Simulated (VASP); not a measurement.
Here is the system:

```yaml
crystal:
  lattice:
    - [3.41529, 0.00000, 0.00000]
    - [-1.70764, 2.95773, 0.00000]
    - [0.00000, 0.00000, 18.79167]
  atoms:
    - { symbol: S, position: [0.66667, 0.33333, 0.42524] }
    - { symbol: S, position: [0.33333, 0.66667, 0.57476] }
    - { symbol: Ti, position: [0.00000, 0.00000, 0.50000] }
```

Method: r2SCAN+rVV10, VASP's PBE PAW potentials (set 64) (plane waves; VASP). Settings: 400 eV cut-off, 7×7×1 Γ-centred mesh, Gaussian smearing of 0.050 eV, potentials S Ti_sv.

The cell holds a wide vacuum, so values per volume refer to the whole cell.

Problem. Predict the energy per atom (σ→0).

Solution. 
The energy per atom (σ→0) is -10.908 eV/atom.

Only differences to runs with the same potentials and settings are physical.

The cell is a sheet with vacuum, built from a generated structure.
